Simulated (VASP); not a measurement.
# Tl2W (P6/mmm) in VASP: single point with PBE

Aim: the single point of Tl2W with PBE.

All numbers are computed with VASP 6.6.1; they aren't measurements. Logs are shortened: lines on timing, memory, paths and dates and some standing lists are left out, and cuts for length are marked.

## Step 1: The cell of the first run

It takes space group P6/mmm (No. 191, hexagonal). Conventional cell: a = 5.139 Å, b = 5.139 Å, c = 2.847 Å, α = 90.00°, β = 90.00°, γ = 120.00°. W (site symmetry 6/mmm) has 2 W at 2.85 Å and 12 Tl at 3.29 Å within 3.8 Å. Within 3.8 Å of Tl (site symmetry -6m2) lie 5 Tl at 2.85 to 2.97 Å and 6 W at 3.29 Å.

## Step 2: Single point, PBE

Input file INCAR:

```
PREC = Accurate
ENCUT = 500
EDIFF = 1E-6
ISMEAR = -1
SIGMA = 0.05
LREAL = F
LASPH = T
NELM = 120
ALGO = Normal
ISIF = 2
LWAVE = F
LCHARG = T
GGA = PE
LELF = T
LVHAR = T
NBANDS = 27
GGA_COMPAT = F
```

Input file KPOINTS:

```
regular mesh
0
Gamma
  4 4 6
```

Input file POSCAR:

```
Tl2W
1.0
    5.1394040591      0.0000000000      0.0000000000
   -2.5697020295      4.4508544755      0.0000000000
    0.0000000000      0.0000000000      2.8472882469
W Tl
1 2
Direct
    0.0000000000      0.0000000000      0.0000000000
    0.3333333333      0.6666666667      0.5000000000
    0.6666666667      0.3333333333      0.5000000000
```

Potentials or basis: VASP PAW PBE potentials, release 64 (W_sv, Tl_d).

The run is started by

```
$ cat potpaw_PBE.64/W_sv/POTCAR potpaw_PBE.64/Tl_d/POTCAR > POTCAR
$ mpirun -np 1 vasp_std > vasp.out
```

OUTCAR:

```text
PREC = Accurate
   ENCUT = 500
   EDIFF = 1E-6
   ISMEAR = -1
   LREAL = F
   LASPH = T
   NELM = 120
   ISIF = 2
   GGA = PE

 ion  position               nearest neighbor table
   1  0.000  0.000  0.000-   2 3.29   3 3.29   2 3.29   3 3.29   2 3.29   2 3.29   3 3.29   3 3.29
                             3 3.29   3 3.29   2 3.29   2 3.29
   2  0.333  0.667  0.500-   3 2.97   3 2.97   3 2.97   1 3.29   1 3.29   1 3.29   1 3.29   1 3.29
                             1 3.29   3 4.11   3 4.11   3 4.11   3 4.11   3 4.11   3 4.11
   3  0.667  0.333  0.500-   2 2.97   2 2.97   2 2.97   1 3.29   1 3.29   1 3.29   1 3.29   1 3.29
                             1 3.29   2 4.11   2 4.11   2 4.11   2 4.11   2 4.11   2 4.11

  LATTYP: Found a hexagonal cell.
 ALAT       =     5.1394040591
 C/A-ratio  =     0.5540113628

  Lattice vectors:

 A1 = (   5.1394040591,   0.0000000000,   0.0000000000)
 A2 = (  -2.5697020295,   4.4508544755,   0.0000000000)
 A3 = (   0.0000000000,   0.0000000000,   2.8472882469)

Analysis of symmetry for initial positions (statically):
=====================================================================
 Subroutine PRICEL returns:
 Original cell was already a primitive cell.

 Routine SETGRP: Setting up the symmetry group for a
 hexagonal supercell.

 Subroutine GETGRP returns: Found 24 space group operations
 (whereof 24 operations were pure point group operations)
 out of a pool of 24 trial point group operations.

The static configuration has the point symmetry D_6h.

Analysis of symmetry for dynamics (positions and initial velocities):
=====================================================================
 Subroutine PRICEL returns:
 Original cell was already a primitive cell.

 Routine SETGRP: Setting up the symmetry group for a
 hexagonal supercell.

 Subroutine GETGRP returns: Found 24 space group operations
 (whereof 24 operations were pure point group operations)
 out of a pool of 24 trial point group operations.

The dynamic configuration has the point symmetry D_6h.

 Subroutine INISYM returns: Found 24 space group operations
 (whereof 24 operations are pure point group operations),
 and found     1 'primitive' translations

----------------------------------------------------------------------------------------

                                     Primitive cell

  volume of cell :      65.1310

  direct lattice vectors                    reciprocal lattice vectors
     5.139404059  0.000000000  0.000000000     0.194575089  0.112337980  0.000000000
    -2.569702030  4.450854475  0.000000000     0.000000000  0.224675960  0.000000000
     0.000000000  0.000000000  2.847288247     0.000000000  0.000000000  0.351211368

  length of vectors
     5.139404059  5.139404059  2.847288247     0.224675960  0.224675960  0.351211368

  position of ions in fractional coordinates (direct lattice)
     0.000000000  0.000000000  0.000000000
     0.333333333  0.666666667  0.500000000
     0.666666667  0.333333333  0.500000000

  ion indices of the primitive-cell ions
   primitive index   ion index
                 1           1
                 2           2
                 3           3

----------------------------------------------------------------------------------------

 KPOINTS: regular mesh

Automatic generation of k-mesh.
 Grid dimensions read from file:
 generate k-points for:    4    4    6

 Generating k-lattice:

  Cartesian coordinates                     Fractional coordinates (reciprocal lattice)
     0.048643772  0.028084495  0.000000000     0.250000000  0.000000000  0.000000000
     0.000000000  0.056168990  0.000000000     0.000000000  0.250000000  0.000000000
     0.000000000  0.000000000  0.058535228     0.000000000  0.000000000  0.166666667

  Length of vectors
     0.056168990  0.056168990  0.058535228

  Shift w.r.t. Gamma in fractional coordinates (k-lattice)
     0.000000000  0.000000000  0.000000000

 Subroutine IBZKPT returns following result:
 ===========================================

 Found     16 irreducible k-points:

 Following reciprocal coordinates:
            Coordinates               Weight
  0.000000  0.000000  0.000000      1.000000
  0.250000  0.000000  0.000000      6.000000
  0.500000  0.000000  0.000000      3.000000
  0.250000  0.250000  0.000000      6.000000
  0.000000  0.000000  0.166667      2.000000
  0.250000  0.000000  0.166667     12.000000
[... 8 lines left out ...]
  0.500000  0.000000  0.500000      3.000000
  0.250000  0.250000  0.500000      6.000000
   k-points           NKPTS =     16   k-points in BZ     NKDIM =     16   number of bands    NBANDS=     27
   number of dos      NEDOS =    301   number of ions     NIONS =      3
   total plane-waves  NPLWV =  38400
   dimension x,y,z NGX =    40 NGY =   40 NGZ =   24
   dimension x,y,z NGXF=    80 NGYF=   80 NGZF=   48
   ions per type =               1   2
   NGX,Y,Z   is equivalent  to a cutoff of  12.94, 12.94, 14.01 a.u.
   NGXF,Y,Z  is equivalent  to a cutoff of  25.88, 25.88, 28.03 a.u.
 SYSTEM =  unknown system
   PREC   = accura    normal or accurate (medium, high low for compatibility)
   ISTART =      0    job   : 0-new  1-cont  2-samecut
   ICHARG =      2    charge: 1-file 2-atom 10-const
   ISPIN  =      1    spin polarized calculation?
   LNONCOLLINEAR =      F non collinear calculations
   LSORBIT =      F    spin-orbit coupling
   LASPH  =      T    aspherical Exc in radial PAW
   ENCUT  =  500.0 eV  36.75 Ry    6.06 a.u.   9.37  9.37  5.19*2*pi/ulx,y,z
   NELM   =    120;   NELMIN=  2; NELMDL= -5     # of ELM steps
   EDIFF  = 0.1E-05   stopping-criterion for ELM
   LREAL  =      F    real-space projection
   EDIFFG = 0.1E-04   stopping-criterion for IOM
   NSW    =      0    number of steps for IOM
   IBRION =     -1    ionic relax: 0-MD 1-quasi-New 2-CG
   NFREE  =      0    steps in history (QN), initial steepest desc. (CG)
   ISIF   =      2    stress and relaxation
   ISYM   =      2    0-nonsym 1-usesym 2-fastsym
   POTIM  = 0.5000    time-step for ionic-motion
   TEBEG  =    0.0;   TEEND  =   0.0 temperature during run
   PSTRESS=    0.0 pullay stress
   NELECT =      40.0000    total number of electrons
   NUPDOWN=      -1.0000    fix difference up-down
   EMIN   =  10.00;   EMAX   =-10.00  energy-range for DOS
   EFERMI =   0.00;   METHOD = LEGACY
   ISMEAR =    -1;   SIGMA  =   0.05  broadening in eV -4-tet -1-fermi 0-gaus
   EFERMI_NEDOS =   21; number of points for ismear=-14 and -15
   IALGO  =     38    algorithm
   IMIX   =      4    mixing-type and parameters
     AMIX     =   0.40;   BMIX     =  1.00
     AMIX_MAG =   1.60;   BMIX_MAG =  1.00
  volume/ion in A,a.u.               =      21.71       146.51
  Fermi-wavevector in a.u.,A,eV,Ry     =   1.391550  2.629649 26.346495  1.936413
  Thomas-Fermi vector in A             =   2.515379
   LORBIT       =      0    0 simple, 1 ext, 2 COOP (PROOUT), +10 PAW based schemes
   GGA     = PE    functional components
   LHFCALC =     F    Hartree Fock is set to
   AEXX    =    0.0000 exact exchange contribution
   IVDW    =     0    specifies the selected vdW correction
   LEPSILON=     F    determine dielectric tensor
   LRPA    =     F    only Hartree local field effects (RPA)
 non-spin polarized calculation
  energy-cutoff  :      500.00
  volume of cell :       65.13
 maximum number of plane-waves:      1668
 NGX is ok and might be reduce to    40
   NGX = 19   NGY = 19   NGZ = 11

 number of electron      40.0000006 magnetization

 Free energy of the ion-electron system (eV)
  ---------------------------------------------------
  ext. energy  EPLUGINS =         0.00000000
  ---------------------------------------------------
  free energy    TOTEN  =       -13.46551240 eV

  energy without entropy =      -13.43946473  energy(sigma->0) =      -13.45248857

 E-fermi :   8.9167     XC(G=0): -11.7374

 val. band max:        8.9122361737   @ k =   0.2500   0.0000   0.1667
 cond. band min:       8.9990634179   @ k =   0.2500   0.2500   0.5000
 fundamental gap:      0.0868272443
 Fermi energy:         8.9166699385

 k-point     1 :       0.0000    0.0000    0.0000
  band No.  band energies     occupation
      1     -65.3655      2.00000
      2     -29.5496      2.00000
      3     -29.5496      2.00000
      4     -29.1647      2.00000
      5      -3.9058      2.00000
      6      -3.6109      2.00000
[... 19 lines left out ...]
     26      12.4690      0.00000
     27      18.0483      0.00000

 k-point     2 :       0.2500    0.0000    0.0000
  band No.  band energies     occupation
      1     -65.3655      2.00000
      2     -29.5500      2.00000
      3     -29.5496      2.00000
      4     -29.1647      2.00000
      5      -3.8701      2.00000
      6      -3.6533      2.00000
[... 19 lines left out ...]
     26      14.9695      0.00000
     27      18.9758      0.00000

 k-point     3 :       0.5000    0.0000    0.0000
  band No.  band energies     occupation
      1     -65.3655      2.00000
      2     -29.5504      2.00000
      3     -29.5496      2.00000
      4     -29.1647      2.00000
      5      -3.8095      2.00000
      6      -3.7216      2.00000
[... 19 lines left out ...]
     26      16.4485      0.00000
     27      17.6425      0.00000

 k-point     4 :       0.2500    0.2500    0.0000
  band No.  band energies     occupation
      1     -65.3655      2.00000
      2     -29.5502      2.00000
      3     -29.5498      2.00000
      4     -29.1647      2.00000
      5      -3.8117      2.00000
      6      -3.7165      2.00000
[... 19 lines left out ...]
     26      16.0638      0.00000
     27      17.7448      0.00000
[... 276 lines left out ...]
      4     -29.4868      2.00000
      5      -3.3678      2.00000
      6      -3.3026      2.00000
[... 19 lines left out ...]
     26      14.7791      0.00000
     27      14.8480      0.00000

 k-point    15 :       0.5000    0.0000    0.5000
  band No.  band energies     occupation
      1     -65.3306      2.00000
      2     -29.7541      2.00000
      3     -29.4871      2.00000
      4     -29.4869      2.00000
      5      -3.3840      2.00000
      6      -3.2823      2.00000
[... 19 lines left out ...]
     26      14.5057      0.00000
     27      15.8969      0.00000

 k-point    16 :       0.2500    0.2500    0.5000
  band No.  band energies     occupation
      1     -65.3306      2.00000
      2     -29.7541      2.00000
      3     -29.4870      2.00000
      4     -29.4869      2.00000
      5      -3.4419      2.00000
      6      -3.1851      2.00000
[... 19 lines left out ...]
     26      15.6038      0.00000
     27      15.9645      0.00000

------------------------ aborting loop because EDIFF is reached ----------------------------------------

  FORCE on cell =-STRESS in cart. coord.  units (eV):
  Direction    XX          YY          ZZ          XY          YZ          ZX
  --------------------------------------------------------------------------------------
  -------------------------------------------------------------------------------------
  Total        1.4216478      1.4216478      0.2878686      0.0000000      0.0000000      0.0000000
  in kB       34.9715603     34.9715603      7.0813709      0.0000000      0.0000000      0.0000000
  external PRESSURE =      25.6748305 kB  Pullay stress =       0.0000000 kB

 VOLUME and BASIS-vectors are now :
 -----------------------------------------------------------------------------
  energy-cutoff  :      500.00
  volume of cell :       65.13
      direct lattice vectors                 reciprocal lattice vectors
     5.139404059  0.000000000  0.000000000     0.194575089  0.112337980  0.000000000
    -2.569702030  4.450854475  0.000000000     0.000000000  0.224675960  0.000000000
     0.000000000  0.000000000  2.847288247     0.000000000  0.000000000  0.351211368

 POSITION                                       TOTAL-FORCE (eV/Angst)
 -----------------------------------------------------------------------------------
      0.00000      0.00000      0.00000         0.000000      0.000000      0.000000
     -0.00000      2.96724      1.42364         0.000000      0.000000      0.000000
      2.56970      1.48362      1.42364        -0.000000      0.000000      0.000000
 -----------------------------------------------------------------------------------
    total drift:                                0.000000     -0.000000      0.000000

  FREE ENERGIE OF THE ION-ELECTRON SYSTEM (eV)
  ---------------------------------------------------
  free  energy   TOTEN  =       -13.4655124039 eV

  energy  without entropy=      -13.4394647347  energy(sigma->0) =      -13.45248857
```

Wall time 21 s (1 thread of Intel Xeon 8481C, shared host); peak memory 0.19 GiB.

What came out:

* Free energy: -13.4655 eV
* Pressure: 2.6 GPa
* Band gap on the k mesh: zero (bands 20 and 21 overlap by 2.02 eV)

Caveat: the k points lie up to 0.37 Å⁻¹ apart, too coarse for converged energies and pressures of a metal; spin-orbit coupling is left out, which moves the levels of the heavy elements.

The gap in the log of VASP goes by the Fermi energy; the results here count the filled bands.